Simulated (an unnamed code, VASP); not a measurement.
# HfGe in two plane-wave programs

Wanted: the spread between two codes on one cell, functional and k mesh. The cell is invented: As first built, before any earlier steps moved the atoms (in the runner's words): it takes the Zr structure with all of its atoms replaced by other elements, volume scaled by an estimate. It may not be a known or stable phase. The cell is taken from a series of VASP runs on this material, whose earlier steps may have relaxed, scaled or displaced it; both programs get it as it stands.

Calculated with the unnamed code; plane waves, with VASP 6.6.1 beside it; band structure at PBE, spin-orbit coupling and band structure at r2SCAN, spin-orbit coupling.

## 1. The structure

It takes space group Cmmm (No. 65, orthorhombic). The conventional cell has a = 3.938 Å, b = 4.973 Å, c = 3.852 Å, α = 90.00°, β = 90.00°, γ = 90.00°. Nearest to Hf lie 4 Ge at 2.75 Å. Nearest to Ge lie 4 Hf at 2.75 Å. As first built, before any earlier steps moved the atoms (in the runner's words): sites of the Zr structure (space group 229) filled with other elements, volume scaled by an estimate. Farther neighbours are not listed.

## 2. The unnamed code: band structure, PBE, spin-orbit coupling

The unnamed code runs on its fully relativistic PAW (standard-fr) files.

A single point gives forces, pressure and levels at one fixed geometry, so differences don't come from the geometry; what else differs is listed under the comparison.

Input file input.yaml:

```yaml
crystal:
  lattice:
    - [1.9688546995, -2.4867352789, 0.0]
    - [1.9688546995, 2.4867352789, 0.0]
    - [0.0, 0.0, 3.8519081422]
  atoms:
    - { symbol: Hf, position: [0.5, 0.5, 0.5] }
    - { symbol: Ge, position: [0.0, 0.0, 0.0] }
hamiltonian:
  xc: pbe
  pseudopotentials: { kind: paw_fr }
magnetization:
  noncollinear: true
  spin_orbit: true
kpoints:
  mp_grid: { grid: [5, 5, 4] }
  band_path:
    path:
      - [0.0, 0.0, 0.0]
      - [0.16269, 0.16269, 0.0]
      - [0.35249, 0.35249, 0.0]
      - [0.32537, 0.42537, 0.0]
      - [0.13557, 0.4689, 0.0]
      - [0.0, 0.5, 0.0]
      - [0.0, 0.5, 0.23333]
      - [0.0, 0.5, 0.46667]
      - [0.10846, 0.47512, 0.5]
      - [0.29826, 0.43159, 0.5]
      - [0.3796, 0.3796, 0.5]
      - [0.1898, 0.1898, 0.5]
      - [0.0, 0.0, 0.5]
      - [0.0, 0.0, 0.33333]
      - [0.0, 0.0, 0.1]
      - [-0.06667, 0.06667, 0.0]
      - [-0.3, 0.3, 0.0]
      - [-0.5, 0.5, 0.0]
      - [-0.46269, 0.53731, 0.0]
      - [-0.41915, 0.58085, 0.0]
      - [-0.40671, 0.59329, 0.1]
      - [-0.40671, 0.59329, 0.33333]
      - [-0.40671, 0.59329, 0.5]
      - [-0.45025, 0.54975, 0.5]
      - [-0.49378, 0.50622, 0.5]
      - [-0.5, 0.5, 0.36667]
      - [-0.5, 0.5, 0.13333]
      - [-0.03333, 0.03333, 0.5]
      - [-0.26667, 0.26667, 0.5]
      - [-0.5, 0.5, 0.5]
    npoints: 1
scf:
  occupations: { method: gaussian, width: 0.02 }
  n_extra_bands: 14
output:
  forces: true
  stress: true
  eigenvalues: true
```

On the command line:

```console
> dft run input.yaml --threads 2 --pin off --max-ram 4608MiB --backend cpu --events-out ev --progress --plain --runs-dir out
```

Numbers of over 12 decimals in the logs are rounded to 6 here.

Log:

```text
scf.n_extra_bands = 14 over 40 filled bands (N_el = 40.0): the run solves 54 bands
Engine: dft, x86_64-unknown-linux-gnu
Pseudopotentials: kind: paw_fr
Pseudopotential: Hf, paw_fr, valence charge 26, recommended cutoff 420 eV (normal), Hf.paw#standard-fr
Pseudopotential: Ge, paw_fr, valence charge 14, recommended cutoff 420 eV (normal), Ge.paw#standard-fr
Functional definition: PBE
  parameter kappa = 0.804
  parameter beta = 0.066725
  exchange = pbe_x(kappa = kappa, mu = beta*pi^2/3)
  correlation = pbe_c(beta = beta)
non-collinear run that drives no moment, with spin-orbit: no starting moment large enough to seed its density (crystal.atoms[].spin), no starting occupations that ask for one, no magnetisation constraint and no magnetic field, so the semilocal B_xc is pinned to zero
Crystal: 2 atoms, lattice volume = 37.718 Å³
Basis set: ecut = 420 eV, 759 PW (Γ), exchange–correlation on 48×48×54 points (8 copies of the dense FFT grid, shifted against one another)
Bands: 54, of which v1, the nominal top of the filled ones, is band 40 counted from 1 (39 counted from 0)
Symmetry: 8 space group operations + 8 with time reversal
Magnetic group: BNS 65.482 (UNI 580), of the structure as read, at distance tolerance 3.4e-5 Å
k-points: 27 of 100
Projection manifold: j_resolved (fully-relativistic pseudo-atomic orbitals)
Non-local potential: Hf, projectors of the file, l = 0: 3, l = 1: 4, l = 2: 4, l = 3: 6
Non-local potential: Ge, projectors of the file, l = 0: 2, l = 1: 4, l = 2: 6, l = 3: 2
PAW form: soft (Blöchl's): semilocal exchange-correlation on the pseudo side does not see the compensation charge
PAW one-centre angular grid: Hf, 590 points (default); XC on 64 Gauss nodes
PAW one-centre angular grid: Ge, 590 points (default); XC on 64 Gauss nodes
Initial density: superposition of atomic densities (chi_scale 0.1, normalization cell, long waves kept (reshape's long-wave potential 0.00 eV rms))
Initial wavefunctions: pseudopotential atomic-orbital guess
Functional: x = pbe(κ = 0.804, μ = 0.219515), c = pbe(β = 0.066725)
SCF iter   1: F=—  HF=-20036.748544 eV  |F-HF|=—  |Δ(HF+E_count)|=         —  Δρ=6.15e-2  dr2=2.53e0  dr2_m=0.00e0 (ungated)  ethr=3.10e-3  |M|=0.00e0 ∫|m|=0.00e0 μB  |m|>n=0.0e0 m-floor=0.0e0 τ_xc=0.0e0  β_m=0.30  ⟨swp⟩=5.6  Hψ=2989  notcnv=0  defer=26
preconditioner: auto → none  [insulator: Δε(μ)=0.029 eV  Ē_g=20.964 eV  σ=0.020 eV  W_gap=0.68  n_scr=16 (ndim 8)  ℏωp=37.3 eV  f_vac=0.000  D(μ)=0.93/eV (n_scr^D=6)  ε∞_Penn≈4.2]
SCF iter   2: F=—  HF=-20035.982504 eV  |F-HF|=—  |Δ(HF+E_count)|=   7.66e-1  Δρ=2.53e-2  dr2=1.68e-1  dr2_m=0.00e0 (ungated)  ethr=3.10e-3  |M|=0.00e0 ∫|m|=0.00e0 μB  |m|>n=0.0e0 m-floor=0.0e0 τ_xc=0.0e0  β_m=0.32  ⟨swp⟩=2.3  Hψ=1398  notcnv=0  defer=196
SCF iter   3: F=—  HF=-20035.951708 eV  |F-HF|=—  |Δ(HF+E_count)|=   3.08e-2  Δρ=1.54e-2  dr2=5.47e-2  dr2_m=0.00e0 (ungated)  ethr=4.19e-4  |M|=0.00e0 ∫|m|=0.00e0 μB  |m|>n=0.0e0 m-floor=0.0e0 τ_xc=0.0e0  β_m=0.51  ⟨swp⟩=2.9  Hψ=1152  notcnv=0  defer=196
SCF iter   4: F=—  HF=-20035.950157 eV  |F-HF|=—  |Δ(HF+E_count)|=   1.55e-3  Δρ=3.45e-3  dr2=2.20e-3  dr2_m=0.00e0 (ungated)  ethr=1.37e-4  |M|=0.00e0 ∫|m|=0.00e0 μB  |m|>n=0.0e0 m-floor=0.0e0 τ_xc=0.0e0  β_m=0.49  ⟨swp⟩=2.0  Hψ=1162  notcnv=0  defer=196
SCF iter   5: F=—  HF=-20035.950627 eV  |F-HF|=—  |Δ(HF+E_count)|=   4.70e-4  Δρ=1.12e-3  dr2=1.50e-4  dr2_m=0.00e0 (ungated)  ethr=5.51e-6  |M|=0.00e0 ∫|m|=0.00e0 μB  |m|>n=0.0e0 m-floor=0.0e0 τ_xc=0.0e0  β_m=0.75  ⟨swp⟩=2.0  Hψ=1235  notcnv=0  defer=196
SCF iter   6: F=—  HF=-20035.950815 eV  |F-HF|=—  |Δ(HF+E_count)|=   1.88e-4  Δρ=1.73e-4  dr2=1.89e-5  dr2_m=0.00e0 (ungated)  ethr=3.75e-7  |M|=0.00e0 ∫|m|=0.00e0 μB  |m|>n=0.0e0 m-floor=0.0e0 τ_xc=0.0e0  β_m=0.70  ⟨swp⟩=2.0  Hψ=1171  notcnv=0  defer=196
SCF iter   7: F=—  HF=-20035.950806 eV  |F-HF|=—  |Δ(HF+E_count)|=   8.83e-6  Δρ=4.53e-5  dr2=5.94e-7  dr2_m=0.00e0 (ungated)  ethr=4.73e-8  |M|=0.00e0 ∫|m|=0.00e0 μB  |m|>n=0.0e0 m-floor=0.0e0 τ_xc=0.0e0  β_m=0.66  ⟨swp⟩=2.0  Hψ=817  notcnv=0  defer=196
SCF iter   8: F=-20035.950806 eV  HF=-20035.950806 eV  |F-HF|=2.61e-8  |Δ(HF+E_count)|=   2.98e-7  Δρ=8.18e-6  dr2=1.83e-8  dr2_m=0.00e0 (ungated)  ethr=2.50e-10  |M|=0.00e0 ∫|m|=0.00e0 μB  |m|>n=0.0e0 m-floor=0.0e0 τ_xc=0.0e0  ⟨swp⟩=9.8  Hψ=3693  notcnv=0
SCF 1 converged in 8 iterations: F = -20035.950806 eV  dr2 = 1.83e-8
  greatest PAW one-centre occupation: 0.998 electrons in one spin orbital (limit 2), on the Hf atom at site 0 (counted from 0), in its partial waves of l = 0
NSCF: frozen V_eff on 30 k-points
SCF converged after 8 iterations
Magnetization: |M| = 0.0000 μB,  M = (+0.0000, +0.0000, +0.0000) μB
Absolute magnetization: 0.0000 μB (∫|m|)
  site 0: m = (+0.0000, +0.0000, +0.0000) μB, |m| = 0.0000 μB  (R = 1.14 Å)
  site 1: m = (+0.0000, +0.0000, +0.0000) μB, |m| = 0.0000 μB  (R = 1.14 Å)
Free energy (F): -20035.950806 eV
Harris-Foulkes:  -20035.950806 eV  (|F-HF|=2.61e-8)
Internal energy: -20035.950046 eV  (E = F + TS)
E sigma→0 (E₀):  -20035.950426 eV
Entropy (-TS):   -0.000760 eV (-0.380 meV/atom)
Fermi energy:    17.238704 eV
--- Per-component energies (eV) ---
  E_band       = -50.135293
  E_kinetic    = 536.267897
  E_local      = -7190.073642  (includes V_loc(G=0)·N_el)
  E_nonlocal   = -827.762252
  E_hartree    = 3325.331350
  E_xc         = -375.992714
  E_vxc        = -331.817377  (∫ρ·V_xc dr)
  E_paw        = -8965.071848  (= ΣΔE_a)
  E_vpaw       = 1112.582714  (= ΣTr[D̂ρ^β])
  E_aug_tail   = 0.000274  (compensation charges beyond the density's cutoff)
  E_ewald      = -6538.649112
  E_smearing   = -0.000760  (= −TS)
  E_closure    = 0.000000  (closes the sum)
  Σ components = -20035.950806   (vs F -20035.950806, Δ=0.00e0)
--- Forces (eV/Å), atoms counted from 1 ---
  atom   1  Hf     0.00000000     0.00000000     0.00000000
  atom   2  Ge     0.00000000     0.00000000     0.00000000
  max |Σ_I F_I| component: 3.16e-30 eV/Å
--- Stress (GPa, compression-positive) ---
        1.291424       0.000000       0.000000
        0.000000       0.744964       0.000000
        0.000000       0.000000      -1.626243
  P = ⅓ Tr σ = 0.1367 GPa (1.367 kbar)
--- Band table (eV; the first three rows and the last of 27) ---
  k-point 0: bands = [... 36 lower, 16.6145, 16.6145, 16.9914, 16.9914, 20.2637, 20.2637, 20.6826, 20.6826, ... 10 higher]
  k-point 1: bands = [... 36 lower, 16.7780, 16.7780, 18.0054, 18.0054, 18.4806, 18.4806, 20.2300, 20.2300, ... 10 higher]
  k-point 2: bands = [... 36 lower, 16.9476, 16.9476, 17.2265, 17.2265, 19.4854, 19.4854, 19.8571, 19.8571, ... 10 higher]
  k-point 26: bands = [... 36 lower, 14.3552, 14.3552, 14.3843, 14.3843, 18.7816, 18.7816, 20.8487, 20.8487, ... 10 higher]
```

The job ended after 10 s (2 threads of AMD EPYC 7R43, shared host; peak memory 0.57 GiB).

## 3. VASP: band structure, PBE, spin-orbit coupling

The same cell, functional, mesh and smearing now go to VASP, with its own data sets and cutoff.

Lines of VASP's logs that name or quote its potential files are left out.

Input file INCAR:

```
SYSTEM = HfGe
PREC = Accurate
ENCUT = 410
EDIFF = 1E-06
NELM = 100
ISMEAR = 0
SIGMA = 0.02
LREAL = .FALSE.
ALGO = Normal
GGA = PE
LNONCOLLINEAR = .TRUE.
MAGMOM = 0 0 0 0 0 0
NBANDS = 36
GGA_COMPAT = .FALSE.
LASPH = .TRUE.
LSORBIT = .TRUE.
LMAXMIX = 4
LORBIT = 11
LWAVE = .FALSE.
LCHARG = .FALSE.
KPAR = 4
```

Input file POSCAR:

```
HfGe
1.0
    1.9688546995     -2.4867352789      0.0000000000
    1.9688546995      2.4867352789      0.0000000000
    0.0000000000      0.0000000000      3.8519081422
Hf Ge
1 1
Direct
    0.5000000000      0.5000000000      0.5000000000
    0.0000000000      0.0000000000      0.0000000000
```

Input file KPOINTS:

```
Automatic mesh
0
Gamma
5 5 4
0 0 0
```

Input file KPOINTS_OPT:

```
Line mode
16
Line-mode
Reciprocal
  0.00000000   0.00000000   0.00000000 GAMMA
  0.40671416   0.40671416   0.00000000 X

  0.40671416   0.40671416   0.00000000 X
  0.00000000   0.50000000   0.00000000 S

  0.00000000   0.50000000   0.00000000 S
  0.00000000   0.50000000   0.50000000 R

  0.00000000   0.50000000   0.50000000 R
  0.40671416   0.40671416   0.50000000 A

  0.40671416   0.40671416   0.50000000 A
  0.00000000   0.00000000   0.50000000 Z

  0.00000000   0.00000000   0.50000000 Z
  0.00000000   0.00000000   0.00000000 GAMMA

  0.00000000   0.00000000   0.00000000 GAMMA
 -0.50000000   0.50000000   0.00000000 Y

 -0.50000000   0.50000000   0.00000000 Y
 -0.40671416   0.59328584   0.00000000 X1

 -0.40671416   0.59328584   0.00000000 X1
 -0.40671416   0.59328584   0.50000000 A1

 -0.40671416   0.59328584   0.50000000 A1
 -0.50000000   0.50000000   0.50000000 T

 -0.50000000   0.50000000   0.50000000 T
 -0.50000000   0.50000000   0.00000000 Y

  0.00000000   0.00000000   0.50000000 Z
 -0.50000000   0.50000000   0.50000000 T
```

The projector-augmented-wave data sets are Hf_pv and Ge_d (PBE family, release 64).

On the command line:

```console
> mpirun -np 4 vasp_ncl
```

Log:

```text
[banner, memory and clock lines left out]
running    4 mpi-ranks, on    1 nodes
 distrk:  each k-point on    1 cores,    4 groups
 distr:  one band on    1 cores,    1 groups

 POSCAR found type information on POSCAR HfGe
 POSCAR found :  2 types and       2 ions
 LDA part: xc-table for (Slater+PW92), standard interpolation
 POSCAR, INCAR and KPOINTS ok, starting setup
 FFT: planning ... GRIDC
 FFT: planning ... GRID_SOFT
 FFT: planning ... GRID
 WAVECAR not read
 entering main loop
       N       E                     dE             d eps       ncg     rms          rms(c)
DAV:   1     0.181305035358E+03    0.18131E+03   -0.99967E+03  2504   0.264E+03
DAV:   2     0.119126428679E+02   -0.16939E+03   -0.15936E+03  1972   0.635E+02
DAV:   3    -0.155056084250E+02   -0.27418E+02   -0.26603E+02  2296   0.145E+02
DAV:   4    -0.166759108571E+02   -0.11703E+01   -0.11628E+01  2352   0.324E+01
DAV:   5    -0.167010434443E+02   -0.25133E-01   -0.25117E-01  2308   0.541E+00    0.478E+01
DAV:   6    -0.160903109966E+02    0.61073E+00   -0.74622E-01  2776   0.779E+00    0.299E+01
DAV:   7    -0.160205000655E+02    0.69811E-01   -0.30093E-01  2420   0.547E+00    0.145E+01
DAV:   8    -0.160234744734E+02   -0.29744E-02   -0.31831E-02  2724   0.204E+00    0.183E+00
DAV:   9    -0.160180925740E+02    0.53819E-02   -0.94024E-03  2316   0.111E+00    0.433E-01
DAV:  10    -0.160176520727E+02    0.44050E-03   -0.28938E-03  2656   0.634E-01    0.182E-01
DAV:  11    -0.160176509522E+02    0.11205E-05   -0.11686E-04  2108   0.120E-01    0.804E-02
DAV:  12    -0.160176471459E+02    0.38063E-05   -0.94270E-06  2476   0.408E-02    0.355E-02
DAV:  13    -0.160176483903E+02   -0.12444E-05   -0.11186E-06  1584   0.137E-02    0.469E-03
DAV:  14    -0.160176483837E+02    0.65497E-08   -0.20500E-07  1088   0.664E-03
   1 F= -.16017648E+02 E0= -.16017340E+02  d E =-.616228E-03  mag=    -0.0000     0.0000    -0.0000
 Start KPOINTS_OPT (optional k-point list driver)
k-point batch [1-27\192]
       N       E                     dE             ncg
DAV:   1    -0.290384141418E+04   -0.17451E+05     2552
DAV:   2    -0.744023948973E+04   -0.45364E+04     1960
DAV:   3    -0.817556436127E+04   -0.73532E+03     2304
DAV:   4    -0.820709079109E+04   -0.31526E+02     2292
DAV:   5    -0.820784052308E+04   -0.74973E+00     2308
DAV:   6    -0.820786698748E+04   -0.26464E-01     2316
DAV:   7    -0.820786811885E+04   -0.11314E-02     2408
DAV:   8    -0.820786816257E+04   -0.43717E-04     2248
DAV:   9    -0.820786816491E+04   -0.23336E-05     1488
DAV:  10    -0.820786816514E+04   -0.23723E-06     1240
[...]
k-point batch [190-192\192]
       N       E                     dE             ncg
DAV:   1     0.174909834804E+05   -0.31846E+04      292
DAV:   2     0.170005490816E+05   -0.49043E+03      224
DAV:   3     0.169258859427E+05   -0.74663E+02      244
DAV:   4     0.169229250126E+05   -0.29609E+01      280
DAV:   5     0.169228539636E+05   -0.71049E-01      272
DAV:   6     0.169228514115E+05   -0.25521E-02      256
DAV:   7     0.169228512765E+05   -0.13501E-03      280
DAV:   8     0.169228512703E+05   -0.61593E-05      268
DAV:   9     0.169228512700E+05   -0.26705E-06      208
```

From OUTCAR (step 3):

```text
ion  position               nearest neighbor table
   1  0.500  0.500  0.500-   2 2.75   2 2.75   2 2.75   2 2.75   2 3.15   2 3.15   2 3.15   2 3.15

  LATTYP: Found a base centered orthorhombic cell.
 ALAT       =     3.9377093990
 B/A-ratio  =     1.2630364646
 C/A-ratio  =     0.9782103634

 Subroutine GETGRP returns: Found  8 space group operations
 (whereof  8 operations were pure point group operations)

The static configuration has the point symmetry D_2h.

 Found     27 irreducible k-points:

   k-points           NKPTS =     27   k-points in BZ     NKDIM =     27   number of bands    NBANDS=     36

   dimension x,y,z NGX =    24 NGY =   24 NGZ =   28
   dimension x,y,z NGXF=    48 NGYF=   48 NGZF=   56

   ENCUT  =  410.0 eV  30.13 Ry    5.49 a.u.   5.24  5.24  6.36*2*pi/ulx,y,z

   NELECT =      24.0000    total number of electrons

 k-points in reciprocal lattice and weights: Automatic mesh
   0.00000000  0.00000000  0.00000000       0.010
   0.20000000  0.00000000  0.00000000       0.040
   0.40000000  0.00000000  0.00000000       0.040
   0.20000000  0.20000000  0.00000000       0.020
   0.40000000  0.20000000  0.00000000       0.040
  -0.40000000  0.20000000  0.00000000       0.040
  -0.20000000  0.20000000  0.00000000       0.020
   0.40000000  0.40000000  0.00000000       0.020
  -0.40000000  0.40000000  0.00000000       0.020
[...]
0.40000000  0.40000000  0.50000000       0.020
  -0.40000000  0.40000000  0.50000000       0.020

 average (electrostatic) potential at core
       1 -36.0580       2 -72.3789

 E-fermi :   6.1751

 k-point     1 :       0.0000    0.0000    0.0000
  band No.  band energies     occupation
    ...
     20       4.2814      1.00000
     21       5.5578      1.00000
     22       5.5578      1.00000
     23       5.9605      1.00000
     24       5.9605      1.00000
     25       9.1894      0.00000
     26       9.1894      0.00000
     27       9.6340      0.00000
     28       9.6340      0.00000
     29       9.6781      0.00000
    ...

 k-point     2 :       0.2000    0.0000    0.0000
  band No.  band energies     occupation
    ...
     20       4.5355      1.00000
     21       4.8388      1.00000
     22       4.8388      1.00000
     23       5.0956      1.00000
     24       5.0956      1.00000
     25       7.9864      0.00000
     26       7.9864      0.00000
     27       8.7852      0.00000
     28       8.7852      0.00000
     29       9.9487      0.00000
    ...

 k-point     3 :       0.4000    0.0000    0.0000
  band No.  band energies     occupation
    ...
     20       1.2836      1.00000
     21       4.1321      1.00000
     22       4.1321      1.00000
     23       5.1434      1.00000
     24       5.1434      1.00000
     25       8.4139      0.00000
     26       8.4139      0.00000
     27       9.8652      0.00000
     28       9.8652      0.00000
     29      10.6679      0.00000
    ...

  Total        0.2498461     -0.0015353     -0.4848838     -0.0000000      0.0000000      0.0000000
  in kB       10.6128976     -0.0652148    -20.5967687     -0.0000000      0.0000000      0.0000000
  external PRESSURE =      -3.3496953 kB  Pullay stress =       0.0000000 kB

  energy-cutoff  :      410.00
  volume of cell :       37.72
      direct lattice vectors                 reciprocal lattice vectors
     1.968854700 -2.486735279  0.000000000     0.253954748 -0.201066838  0.000000000
     1.968854700  2.486735279  0.000000000     0.253954748  0.201066838  0.000000000
     0.000000000  0.000000000  3.851908142     0.000000000  0.000000000  0.259611591

 POSITION                                       TOTAL-FORCE (eV/Angst)
 -----------------------------------------------------------------------------------
      1.96885      0.00000      1.92595         0.000000     -0.000000      0.000000
      0.00000      0.00000      0.00000         0.000000      0.000000      0.000000
 -----------------------------------------------------------------------------------
    total drift:                                0.000000     -0.000000     -0.000000

  FREE ENERGIE OF THE ION-ELECTRON SYSTEM (eV)
  ---------------------------------------------------
  free  energy   TOTEN  =       -16.0176483837 eV

  energy  without entropy=      -16.0170321555  energy(sigma->0) =      -16.01734027

 Spin-Orbit-Coupling matrix elements
 Ion:    1  E_soc:     -1.3666919
 Ion:    2  E_soc:     -0.0220060

 total charge
# of ion       s       p       d       tot
------------------------------------------
    1        0.310   6.426   1.644   8.380
    2        1.147   1.256  10.022  12.424
--------------------------------------------------
tot          1.457   7.682  11.665  20.804

 magnetization (x)
# of ion       s       p       d       tot
------------------------------------------
    1        0.000   0.000   0.000   0.000
    2        0.000   0.000   0.000   0.000
--------------------------------------------------
tot          0.000   0.000   0.000   0.000

 magnetization (y)
# of ion       s       p       d       tot
------------------------------------------
    1        0.000   0.000   0.000   0.000
    2        0.000   0.000   0.000   0.000
--------------------------------------------------
tot          0.000   0.000   0.000   0.000

 magnetization (z)
# of ion       s       p       d       tot
------------------------------------------
    1        0.000   0.000   0.000   0.000
    2        0.000   0.000   0.000   0.000
--------------------------------------------------
tot          0.000   0.000   0.000   0.000

[... 3 further parts left out ...]
```

The run ends at a pressure of -0.33 GPa.

## 4. Differences

Known differences besides the potentials themselves: spin-orbit coupling enters by fully relativistic files in the unnamed code and inside the spheres in VASP; the data sets hold 40 valence electrons in the unnamed code (fully relativistic PAW (standard-fr) files) and 24 in VASP; the cutoff is 420 eV in the unnamed code and 410 eV in VASP. Total energies have different zeros and are not compared.

Both answers:

| quantity | unnamed code | VASP | difference |
| --- | --- | --- | --- |
| pressure (GPa) | 0.14 | -0.33 | +0.47 |

Levels from 3 eV below to 2 eV above the Fermi level differ by 21 meV r.m.s. and 78 meV at most; each VASP level is matched to the nearest of the unnamed code, which flatters the figure a little.

(Part 1 of 2 ends here.)

[Lines on the potential files, build, host, timing and source positions are cut from VASP's logs without a mark.]

[Logs are printed without paths, hosts, clocks, repeated set-up lines and the standing remarks that a program may print on its own settings, such as how far it seeks lower states.]

[Hosts, paths, dates, database ids (printed as entryN), source tags and the programs' standing remarks are cut or masked in the printed files.]
